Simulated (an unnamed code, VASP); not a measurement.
**SiGe: VASP beside the unnamed code**

Aim: how closely do two programs agree when they are given the same cell, functional and k mesh? The cell is generated by rule, not measured, and may not be a known phase. The cell is taken from a series of runs on this material, whose earlier steps may have relaxed or scaled it; both programs get it as it stands.

Program: the unnamed code. Level of theory: plane waves, with VASP 6.6.1 beside it; single point at r2SCAN. Results are calculated unless marked as measured.

The structure was built from a prototype and need not be the compound's stable phase.

**1. The structure**

The structure is orthorhombic, space group Pnma (No. 62). The conventional cell has a = 5.416 Å, b = 4.217 Å, c = 7.305 Å, α = 90.00°, β = 90.00°, γ = 90.00°. Ge has 4 Si at 2.36 to 2.46 Å nearest. Nearest to Si lie 4 Ge at 2.36 to 2.46 Å. Farther neighbours are not listed.

Coordinates:

```xyz
8
Lattice="-4.2174 0.0000 0.0000 0.0000 0.0000 -5.4161 0.0000 -7.3048 0.0000" Properties=species:S:1:pos:R:3 pbc="T T T"
Ge   -2.1087   -1.2175   -3.9361
Ge    0.0000   -4.8699   -4.1881
Ge    0.0000   -2.4349   -1.4801
Ge   -2.1087   -6.0873   -1.2280
Si    0.0000   -2.4349   -3.8421
Si   -2.1087   -6.0873   -4.2821
Si   -2.1087   -1.2175   -1.5740
Si    0.0000   -4.8699   -1.1340
```

**2. VASP: single point, r2SCAN**

With cell and atoms fixed, the geometry can't cause a difference; cores, projectors, grids and the points listed under the comparison can.

Lines of VASP's logs that name or quote its potential files are left out.

Contents of INCAR:

```
SYSTEM = SiGe
PREC = Accurate
ENCUT = 550
EDIFF = 1E-06
NELM = 120
ISMEAR = 1
SIGMA = 0.2
LREAL = .FALSE.
ALGO = Normal
METAGGA = R2SCAN
LASPH = .TRUE.
NBANDS = 44
LORBIT = 11
LWAVE = .FALSE.
LCHARG = .FALSE.
ISIF = 2
GGA_COMPAT = .FALSE.
LMIXTAU = .TRUE.
KPAR = 2
```

Contents of POSCAR:

```
SiGe
1.0
   -4.2174392190      0.0000030808      0.0000000000
    0.0000000000      0.0000000000     -5.4161343387
   -0.0000053361     -7.3048190051      0.0000000000
Ge Si
4 4
Direct
    0.5000000000      0.7267285387      0.1666666667
    0.0000000000      0.7732714613      0.6666666667
    0.0000000000      0.2732714613      0.3333333333
    0.5000000000      0.2267285387      0.8333333333
    0.0000000000      0.7093806235      0.3333333333
    0.5000000000      0.7906193765      0.8333333333
    0.5000000000      0.2906193765      0.1666666667
    0.0000000000      0.2093806235      0.6666666667
```

Contents of KPOINTS:

```
Automatic mesh
0
Gamma
8 8 6
0 0 0
```

Potentials, in the order of the species: Ge_d and Si (PBE family, release 64).

Command:

```
> mpirun -np 2 vasp_std
```

Numbers of over 12 decimals in the logs are rounded to 6 here.

Log:

```text
[banner, memory and clock lines left out]
running    2 mpi-ranks, on    1 nodes
 distrk:  each k-point on    1 cores,    2 groups
 distr:  one band on    1 cores,    1 groups

 POSCAR found type information on POSCAR GeSi
 POSCAR found :  2 types and       8 ions
|                                                                             |
|               ----> ADVICE to this user running VASP <----                  |
|                                                                             |
|     You enforced a specific xc type in the INCAR file but a different       |
|     [... a line on the potential file left out ...]
|     I HOPE YOU KNOW WHAT YOU ARE DOING!                                     |
|                                                                             |

 LDA part: xc-table for (None), standard interpolation
 POSCAR, INCAR and KPOINTS ok, starting setup
 FFT: planning ... GRIDC
 FFT: planning ... GRID_SOFT
 FFT: planning ... GRID
 WAVECAR not read
 entering main loop
       N       E                     dE             d eps       ncg     rms          rms(c)
DAV:   1     0.715912239855E+03    0.71591E+03   -0.35838E+04 10724   0.379E+03
DAV:   2     0.493017410214E+02   -0.66661E+03   -0.64833E+03  8800   0.989E+02
DAV:   3    -0.852109325066E+02   -0.13451E+03   -0.13130E+03  9816   0.228E+02
DAV:   4    -0.944912419750E+02   -0.92803E+01   -0.91648E+01 10700   0.658E+01
DAV:   5    -0.947247284064E+02   -0.23349E+00   -0.23294E+00 10244   0.116E+01    0.888E+00
DAV:   6    -0.906697740389E+02    0.40550E+01   -0.11740E+00  9540   0.102E+01    0.533E+00
DAV:   7    -0.836309374726E+02    0.70388E+01   -0.19540E+00  9500   0.764E+00    0.167E+00
DAV:   8    -0.860968852697E+02   -0.24659E+01   -0.13755E+00  9168   0.598E+00    0.512E-01
DAV:   9    -0.866069508466E+02   -0.51007E+00   -0.32653E-01  9492   0.249E+00    0.499E-01
DAV:  10    -0.865737537115E+02    0.33197E-01   -0.93177E-02  9152   0.180E+00    0.405E-01
DAV:  11    -0.865218572601E+02    0.51896E-01   -0.20214E-01  8952   0.223E+00    0.199E-01
DAV:  12    -0.865877352675E+02   -0.65878E-01   -0.38325E-02  9036   0.114E+00    0.868E-02
DAV:  13    -0.866114324444E+02   -0.23697E-01   -0.18647E-02  9060   0.655E-01    0.742E-02
DAV:  14    -0.866108679656E+02    0.56448E-03   -0.19802E-03  9932   0.256E-01    0.437E-02
DAV:  15    -0.866123295980E+02   -0.14616E-02   -0.66045E-04  9180   0.136E-01    0.193E-02
DAV:  16    -0.866121950561E+02    0.13454E-03   -0.14034E-04  9932   0.716E-02    0.128E-02
DAV:  17    -0.866119996240E+02    0.19543E-03   -0.14238E-04  9364   0.788E-02    0.137E-02
DAV:  18    -0.866123610718E+02   -0.36145E-03   -0.18730E-04  9040   0.777E-02    0.659E-03
DAV:  19    -0.866123979264E+02   -0.36855E-04   -0.21260E-05  8656   0.286E-02    0.253E-03
DAV:  20    -0.866124028313E+02   -0.49048E-05   -0.65346E-06  7924   0.165E-02    0.140E-03
DAV:  21    -0.866124034742E+02   -0.64290E-06   -0.19498E-06  6804   0.986E-03
   1 F= -.86612403E+02 E0= -.86611172E+02  d E =-.369533E-02
```

Hardware: 2 MPI ranks of Intel Xeon Platinum 8559C (Emerald Rapids), shared host.

From OUTCAR (step 2):

```text
ion  position               nearest neighbor table
   1  0.500  0.727  0.167-   7 2.36   5 2.44   5 2.44   6 2.46
   2  0.000  0.773  0.667-   8 2.36   6 2.44   6 2.44   5 2.46
   3  0.000  0.273  0.333-   5 2.36   7 2.44   7 2.44   8 2.46
   4  0.500  0.227  0.833-   6 2.36   8 2.44   8 2.44   7 2.46
   5  0.000  0.709  0.333-   3 2.36   1 2.44   1 2.44   2 2.46
   6  0.500  0.791  0.833-   4 2.36   2 2.44   2 2.44   1 2.46
   7  0.500  0.291  0.167-   1 2.36   3 2.44   3 2.44   4 2.46
   8  0.000  0.209  0.667-   2 2.36   4 2.44   4 2.44   3 2.46

  LATTYP: Found a simple orthorhombic cell.
 ALAT       =     4.2174392190
 B/A-ratio  =     1.2842234487
 C/A-ratio  =     1.7320508076

 Subroutine GETGRP returns: Found  8 space group operations
 (whereof  2 operations were pure point group operations)

The static configuration has the point symmetry C_1h.
 The point group associated with its full space group is D_2h.

 Found    100 irreducible k-points:

   k-points           NKPTS =    100   k-points in BZ     NKDIM =    100   number of bands    NBANDS=     44

   dimension x,y,z NGX =    32 NGY =   42 NGZ =   56
   dimension x,y,z NGXF=    64 NGYF=   84 NGZF=  112

   ENCUT  =  550.0 eV  40.42 Ry    6.36 a.u.   8.06 10.36 13.97*2*pi/ulx,y,z

   NELECT =      72.0000    total number of electrons

 k-points in reciprocal lattice and weights: Automatic mesh
   0.00000000  0.00000000  0.00000000       0.003
   0.12500000  0.00000000  0.00000000       0.005
   0.25000000  0.00000000  0.00000000       0.005
   0.37500000  0.00000000  0.00000000       0.005
   0.50000000  0.00000000  0.00000000       0.003
   0.00000000  0.12500000  0.00000000       0.005
   0.12500000  0.12500000  0.00000000       0.010
   0.25000000  0.12500000  0.00000000       0.010
   0.37500000  0.12500000  0.00000000       0.010
[...]
0.37500000  0.50000000  0.50000000       0.005
   0.50000000  0.50000000  0.50000000       0.003

 average (electrostatic) potential at core
       1 -78.5181       2 -78.5181       3 -78.5181       4 -78.5181       5 -87.1312
       6 -87.1312       7 -87.1312       8 -87.1312

 E-fermi :   5.2779

 k-point     1 :       0.0000    0.0000    0.0000
  band No.  band energies     occupation
    ...
     31       2.2558      2.00000
     32       2.7355      2.00000
     33       3.8008      2.00000
     34       3.8246      2.00000
     35       4.2704      2.00000
     36       5.4312      0.03794
     37       5.4644     -0.03320
     38       6.5269     -0.00000
     39       6.8332     -0.00000
     40       7.0145     -0.00000
    ...

 k-point     2 :       0.1250    0.0000    0.0000
  band No.  band energies     occupation
    ...
     33       3.7924      2.00000
     34       4.2700      2.00000
     35       4.3771      2.00000
     36       4.7345      2.00083
     37       5.2766      1.01071
     38       6.2666     -0.00000
     39       6.9463     -0.00000
     40       7.2517     -0.00000
     41       8.2693     -0.00000
     42       9.2322     -0.00000
    ...

 k-point     3 :       0.2500    0.0000    0.0000
  band No.  band energies     occupation
    ...
     33       2.8607      2.00000
     34       3.1721      2.00000
     35       4.7281      2.00071
     36       4.8891      2.01907
     37       5.0041      2.06569
     38       7.0189     -0.00000
     39       7.2106     -0.00000
     40       8.5147     -0.00000
     41       8.5250     -0.00000
     42       9.1142     -0.00000
    ...

  Total       -0.5373485     -3.0114053     14.2533046     -0.0000018      0.0000000      0.0000000
  in kB       -5.1596343    -28.9155905    136.8605970     -0.0000174      0.0000000      0.0000000
  external PRESSURE =      34.2617907 kB  Pullay stress =       0.0000000 kB

  energy-cutoff  :      550.00
  volume of cell :      166.86
      direct lattice vectors                 reciprocal lattice vectors
    -4.217439219  0.000003081  0.000000000    -0.237110708  0.000000173  0.000000000
     0.000000000  0.000000000 -5.416134339     0.000000000  0.000000000 -0.184633530
    -0.000005336 -7.304819005  0.000000000    -0.000000100 -0.136895931  0.000000000

 POSITION                                       TOTAL-FORCE (eV/Angst)
 -----------------------------------------------------------------------------------
     -2.10872     -1.21747     -3.93606         0.000000      0.072194     -0.774666
     -0.00000     -4.86988     -4.18814         0.000000      0.072194      0.774666
     -0.00000     -2.43494     -1.48007        -0.000000     -0.072194      0.774666
     -2.10872     -6.08735     -1.22799        -0.000000     -0.072194     -0.774666
     -0.00000     -2.43494     -3.84210        -0.000000     -0.125556     -0.924250
     -2.10872     -6.08735     -4.28210        -0.000000     -0.125556      0.924250
     -2.10872     -1.21747     -1.57403         0.000000      0.125556      0.924250
     -0.00000     -4.86988     -1.13403         0.000000      0.125556     -0.924250
 -----------------------------------------------------------------------------------
    total drift:                               -0.000000      0.000000     -0.000000

  FREE ENERGIE OF THE ION-ELECTRON SYSTEM (eV)
  ---------------------------------------------------
  free  energy   TOTEN  =       -86.6124034742 eV

  energy  without entropy=      -86.6087081449  energy(sigma->0) =      -86.61117170

 total charge
# of ion       s       p       d       tot
------------------------------------------
    1        1.132   1.289  10.039  12.460
    2        1.132   1.289  10.039  12.460
    3        1.132   1.289  10.039  12.460
    4        1.132   1.289  10.039  12.460
    5        0.796   0.848   0.000   1.645
    6        0.796   0.848   0.000   1.645
    7        0.796   0.848   0.000   1.645
    8        0.796   0.848   0.000   1.645
--------------------------------------------------
tot          7.711   8.548  40.158  56.417

[... 3 further parts left out ...]
```

The PAW data sets were made with PBE, which is usual practice but a small mismatch for other functionals.

**3. The unnamed code: single point, r2SCAN**

The unnamed code runs on its default PAW (the set named soft_2) files.

The same cell, functional, mesh and smearing now go to the unnamed code, which takes its cutoff from its data sets.

Contents of input.yaml:

```yaml
crystal:
  lattice:
    - [-4.217439219, 3.0808e-06, 0.0]
    - [0.0, 0.0, -5.4161343387]
    - [-5.3361e-06, -7.3048190051, 0.0]
  atoms:
    - { symbol: Ge, position: [0.5, 0.7267285387, 0.1666666667] }
    - { symbol: Ge, position: [0.0, 0.7732714613, 0.6666666667] }
    - { symbol: Ge, position: [0.0, 0.2732714613, 0.3333333333] }
    - { symbol: Ge, position: [0.5, 0.2267285387, 0.8333333333] }
    - { symbol: Si, position: [0.0, 0.7093806235, 0.3333333333] }
    - { symbol: Si, position: [0.5, 0.7906193765, 0.8333333333] }
    - { symbol: Si, position: [0.5, 0.2906193765, 0.1666666667] }
    - { symbol: Si, position: [0.0, 0.2093806235, 0.6666666667] }
kpoints:
  mp_grid: { grid: [8, 8, 6] }
hamiltonian:
  xc: r2scan
scf:
  occupations: { method: methfessel_paxton, width: 0.2 }
output:
  forces: true
  stress: true
  eigenvalues: true
```

Command:

```
> dft run input.yaml --threads 4 --pin off --max-ram 7168MiB --backend cpu --events-out ev --progress --plain --runs-dir out
```

Log:

```text
Engine: dft, aarch64-unknown-linux-gnu
Pseudopotentials: kind: paw
Pseudopotential: Ge, paw, valence charge 14, recommended cutoff 500 eV (meta_gga), Ge.paw
Pseudopotential: Si, paw, valence charge 4, recommended cutoff 500 eV (meta_gga), Si.paw
Functional definition: r2SCAN
  parameter k0 = 0.174
  parameter k1 = 0.065
  parameter a1 = 4.9479
  exchange = r2scan_x(k0 = k0, k1 = k1, a1 = a1)
  correlation = r2scan_c
Crystal: 8 atoms, lattice volume = 166.858 Å³
Basis set: ecut = 500 eV, 4255 PW (Γ), exchange–correlation on 128×160×216 points (64 copies of the dense FFT grid, shifted against one another)
Bands: 44, of which v1, the nominal top of the filled ones, is band 36 counted from 1 (35 counted from 0)
Symmetry: 8 space group operations
Space group: Pnma (ITA 62), of the structure as read, at distance tolerance 5.5e-5 Å
k-points: 100 of 384
Non-local potential: Ge, projectors of the file, l = 0: 2, l = 1: 2, l = 2: 3, l = 3: 1
Non-local potential: Si, projectors of the file, l = 0: 2, l = 1: 2, l = 2: 2
PAW form: soft (Blöchl's): semilocal exchange-correlation on the pseudo side does not see the compensation charge
PAW frozen core: Ge, regenerated for the run's functional (the file was generated under x = pbe(κ = 0.804, μ = 0.219515), c = pbe(β = 0.066725))
PAW frozen core: Si, regenerated for the run's functional (the file was generated under x = pbe(κ = 0.804, μ = 0.219515), c = pbe(β = 0.066725))
PAW one-centre angular grid: Ge, 590 points (default); XC on 160 Gauss nodes
PAW one-centre angular grid: Si, 302 points (default); XC on 160 Gauss nodes
Initial density: superposition of atomic densities (neutral atoms: chi_scale 0, normalization atom), corrected by the library's trained network
Initial wavefunctions: pseudopotential atomic-orbital guess
Functional: x = r2scan, c = r2scan; τ floored in thin density (d = 2e-4 eV/Å³)
SCF iter   1: F=—  HF=-19763.885429 eV  |F-HF|=—  |Δ(HF+E_count)|=         —  Δρ=7.35e-3  dr2=8.81e-2  dr2_τ=2.76e-2  ethr=1.77e-3  ⟨swp⟩=7.0  Hψ=17737  notcnv=0
preconditioner: auto → LDOS  [metal: Δε(μ)=0.013 eV  Ē_g=8.236 eV  σ=0.200 eV  W_gap=0.06  n_scr=38 (ndim 8)  ℏωp=16.3 eV  f_vac=0.026  D(μ)=3.51/eV (n_scr^D=20)  β→1.0]
SCF iter   2: F=—  HF=-19763.957333 eV  |F-HF|=—  |Δ(HF+E_count)|=   7.19e-2  S|Δr|=    0.00e0  Δρ=4.64e-3  dr2=2.32e-2  dr2_τ=2.26e-4  ethr=1.22e-4  ⟨swp⟩=2.0  Hψ=9366  notcnv=0  defer=234
SCF iter   3: F=—  HF=-19763.929449 eV  |F-HF|=—  |Δ(HF+E_count)|=   2.79e-2  S|Δr|=    0.00e0  Δρ=1.10e-3  dr2=1.73e-3  dr2_τ=2.73e-5  ethr=3.22e-5  ⟨swp⟩=2.0  Hψ=7783  notcnv=0  defer=234
SCF iter   4: F=—  HF=-19763.929087 eV  |F-HF|=—  |Δ(HF+E_count)|=   3.62e-4  S|Δr|=    0.00e0  Δρ=2.47e-4  dr2=1.17e-4  dr2_τ=1.22e-6  ethr=2.40e-6  ⟨swp⟩=2.0  Hψ=7781  notcnv=0  defer=234
SCF iter   5: F=—  HF=-19763.929137 eV  |F-HF|=—  |Δ(HF+E_count)|=   5.09e-5  S|Δr|=    0.00e0  Δρ=7.24e-5  dr2=1.30e-5  dr2_τ=2.00e-7  ethr=1.62e-7  ⟨swp⟩=2.1  Hψ=7685  notcnv=0  defer=234
SCF iter   6: F=—  HF=-19763.929171 eV  |F-HF|=—  |Δ(HF+E_count)|=   3.38e-5  S|Δr|=    0.00e0  Δρ=1.51e-5  dr2=3.17e-7  dr2_τ=8.98e-9  ethr=1.80e-8  ⟨swp⟩=3.0  Hψ=8519  notcnv=0  defer=226
SCF iter   7: F=-19763.929172 eV  HF=-19763.929172 eV  |F-HF|=7.01e-9  |Δ(HF+E_count)|=   4.96e-7  S|Δr|=    0.00e0  Δρ=3.61e-6  dr2=3.75e-8  dr2_τ=6.41e-10  ethr=1.39e-10  ⟨swp⟩=10.5  Hψ=18406  notcnv=0
SCF 1 converged in 7 iterations: F = -19763.929172 eV  dr2 = 3.75e-8
  greatest PAW one-centre occupation: 0.998 electrons in one spin orbital (limit 2), on the Ge atom at site 2 (counted from 0), in its partial waves of l = 2
SCF converged after 7 iterations
Stability not checked: this state was not tested for a lower state beside it, because cold or Methfessel-Paxton smearing, or corrected tetrahedra, fill the levels in a way that the test cannot read (fill_not_monotonic; see scf.lower_state_search)
Free energy (F): -19763.929172 eV
Harris-Foulkes:  -19763.929172 eV  (|F-HF|=7.01e-9)
Internal energy: -19763.925441 eV  (E = F + TS)
E sigma→0 (E₀):  -19763.928239 eV
Entropy (-TS):   -0.003731 eV (-0.466 meV/atom)
Fermi energy:    7.420556 eV
--- Per-component energies (eV) ---
  E_band       = -631.134989
  E_kinetic    = 606.953291
  E_local      = -10626.528881  (includes V_loc(G=0)·N_el)
  E_nonlocal   = 1778.503450
  E_hartree    = 4682.586333
  E_xc         = -483.136021
  E_vxc        = -472.470398  (∫ρ·V_xc dr)
  E_paw        = -10210.658661  (= ΣΔE_a)
  E_vpaw       = -1306.446049  (= ΣTr[D̂ρ^β])
  E_aug_tail   = 0.000083  (compensation charges beyond the density's cutoff)
  E_vtau       = 23.681329  (kinetic-family band-sum trace: ∫τ·v_τ [+ j·A + Jᵃ·Aᵃ] dr)
  E_ewald      = -5506.996240
  E_core_change = -4.648795  (= ΣΔE_core)
  E_smearing   = -0.003731  (= −TS)
  E_closure    = -0.000000  (closes the sum)
  Σ components = -19763.929172   (vs F -19763.929172, Δ=0.00e0)
--- Forces (eV/Å), atoms counted from 1 ---
  atom   1  Ge     0.00000005     0.06733498    -0.76460361
  atom   2  Ge     0.00000005     0.06733498     0.76460361
  atom   3  Ge    -0.00000005    -0.06733498     0.76460361
  atom   4  Ge    -0.00000005    -0.06733498    -0.76460361
  atom   5  Si    -0.00000009    -0.12519349    -0.91999376
  atom   6  Si    -0.00000009    -0.12519349     0.91999376
  atom   7  Si     0.00000009     0.12519349     0.91999376
  atom   8  Si     0.00000009     0.12519349    -0.91999376
  max |Σ_I F_I| component: 2.22e-16 eV/Å
--- Stress (GPa, compression-positive) ---
       -0.531813      -0.000002       0.000000
       -0.000002      -2.903411       0.000000
        0.000000       0.000000      13.710157
  P = ⅓ Tr σ = 3.4250 GPa (34.250 kbar)
--- Band table (eV; the first three rows and the last of 100) ---
  k-point 0: bands = [... 32 lower, 5.9484, 5.9645, 6.4130, 7.5729, 7.6065, 8.6726, 8.9733, 9.1549, ... 4 higher]
  k-point 1: bands = [... 32 lower, 5.9902, 6.4714, 6.4769, 6.8827, 7.4652, 8.4186, 8.9840, 9.4008, ... 4 higher]
  k-point 2: bands = [... 32 lower, 5.7038, 6.0103, 6.6405, 7.0827, 7.2025, 7.8608, 9.3366, 10.0718, ... 4 higher]
  k-point 99: bands = [... 32 lower, 6.9179, 6.9179, 6.9179, 6.9179, 8.5217, 8.5217, 8.5217, 8.5217, ... 4 higher]
```

It took 17 s on 4 threads of Arm Neoverse V2, shared host; peak memory 1.2 GiB.

The run ends at a pressure of 3.42 GPa, with forces up to 0.93 eV/Å.

**4. Differences**

Known differences besides the PAW data sets themselves: VASP keeps PBE cores, the unnamed code makes them for the functional; the cutoff is 500 eV in the unnamed code and 550 eV in VASP. Total energies have different zeros and are not compared.

The two programs side by side:

| quantity | unnamed code | VASP | difference |
| --- | --- | --- | --- |
| pressure (GPa) | 3.42 | 3.43 | 0.00 |

Forces (eV/Å; atoms numbered as in POSCAR):

| atom | unnamed code x, y, z | VASP x, y, z |
| --- | --- | --- |
| Ge1 | 0.000, 0.067, -0.765 | 0.000, 0.072, -0.775 |
| Ge2 | 0.000, 0.067, 0.765 | 0.000, 0.072, 0.775 |
| Ge3 | 0.000, -0.067, 0.765 | 0.000, -0.072, 0.775 |
| Ge4 | 0.000, -0.067, -0.765 | 0.000, -0.072, -0.775 |
| Si5 | 0.000, -0.125, -0.920 | 0.000, -0.126, -0.924 |
| Si6 | 0.000, -0.125, 0.920 | 0.000, -0.126, 0.924 |
| Si7 | 0.000, 0.125, 0.920 | 0.000, 0.126, 0.924 |
| Si8 | 0.000, 0.125, -0.920 | 0.000, 0.126, -0.924 |

The forces differ by 4.9 meV/Å r.m.s., which is 1.0 % of the r.m.s. force of 0.50 eV/Å (both taken over all components).

**5. Results**

```json
{"r.m.s. force difference (single point, r2SCAN)": "0.98 % of the r.m.s. force"}
```

**Reading.** The r.m.s. force difference is 0.98 % of the r.m.s. force (single point, r2SCAN), within the 3 % picked in this series as the mark of a large difference. How closely two codes agree says nothing of how well the functional describes the real material.

[Lines on the potential files, build, host, timing and source positions are cut from VASP's logs without a mark.]

[Logs are printed without paths, hosts, clocks, repeated set-up lines and the standing remarks that a program may print on its own settings, such as how far it seeks lower states.]

[Hosts, paths, dates, database ids (printed as entryN), source tags and the programs' standing remarks are cut or masked in the printed files.]
